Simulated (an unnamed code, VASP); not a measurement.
**MoSeS in VASP and in the unnamed code**

```
Mo S Se
1.0
     3.61671    0.00000    0.00000
    -1.80835    3.13216    0.00000
     0.00000    0.00000   32.00000
Mo S Se
1 1 1
Direct
  0.00000 0.00000 0.50000
  0.33333 0.66667 0.54793
  0.66667 0.33333 0.45207
```

The cell was built by a generator and needn't be a form met in nature.

Alike in both runs: task single point; functional PBE; dispersion D3(BJ); k mesh 6 × 6 × 1; occupations gaussian, width 0.1 eV; collinear spin.

|  | VASP | unnamed code |
| --- | --- | --- |
| version | VASP 6.6.1 | unnamed code |
| potentials or method | VASP PAW PBE potentials, release 64 (Mo_sv, S, Se) | scalar-relativistic, plane waves, PAW |
| plane-wave cutoff (eV) | 520 | 420 |
| valence electrons in the cell | 26 | 36 |

The unnamed code gave:

| Property | Result |
| --- | --- |
| gap on the k mesh at the Fermi level (eV) | none |
| rms of the force components (eV/Å) | 0.761 |
| net moment per atom (μB) | 0.00 |

Question: Which values does VASP return?

Answer: gap on the k mesh at the Fermi level (eV): none; rms of the force components (eV/Å): 0.765; net moment per atom (μB): 0.00.

Atom by atom the forces differ by 0.009 eV/Å (rms over components). A gap of «none» marks a metal or a gap that the smearing closes. The functional is the same, so the differences come from potentials, cutoffs and numerics. The two sets of potentials don't hold the same shells in valence. The unnamed code warned: «seeded_moment_not_kept».

How long it took:

|  | VASP | unnamed code |
| --- | --- | --- |
| wall time | not given | 33 s |
| run on | 1 core | 1 thread |
| processor | Intel Xeon Platinum 8488C (Sapphire Rapids) | Arm Neoverse V1 |
| launch command | `mpirun -np 1 vasp_std > vasp.out` | `dft run input.yaml --threads 1 --pin off --max-ram 3072MiB --backend cpu --events-out ev --progress --plain --runs-dir out` |

Each run was timed once on a host shared with other jobs, which can slow it. A time includes anything else that the run computed. The unnamed code was a development build.
